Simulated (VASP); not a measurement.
Band gaps of CsBr (space group Pm-3m) from VASP (PAW), without and with spin-orbit coupling. Semilocal levels are at their own relaxed cell, hybrids and mBJ at PBE's; 0.00 means no gap at that level. Unless said otherwise, spin-orbit coupling is left out, though it shifts the bands of the heavy elements here.

The cell of the LDA run:

```
CELL_PARAMETERS angstrom
      4.14552     0.00000     0.00000
      0.00000     4.14552     0.00000
      0.00000     0.00000     4.14552
ATOMIC_POSITIONS crystal
  Cs 0.00000 0.00000 0.00000
  Br 0.50000 0.50000 0.50000
```

| level | gap without SOC (eV) | gap with SOC (eV) | shift (eV) |
|---|---|---|---|
| LDA | 4.51 | ? | ? |

### Question
What belongs in the gaps?

### Answer

- LDA, gap with SOC (eV): 4.30
- LDA, shift (eV): -0.21

Only levels that ran to the end are used. Left out are those held back, those with too coarse a band path, GW runs whose mesh misses a band edge, hybrids' fits of cells that aren't cubic and levels without matching references; a question may draw on a part of the rest.

The structure comes from a computed database's CsBr entry (Pm-3m); how it stands against other phases isn't given here. It was relaxed first, which changed the volume by -12 %. Symmetry was kept, so distortions that lower it aren't found.
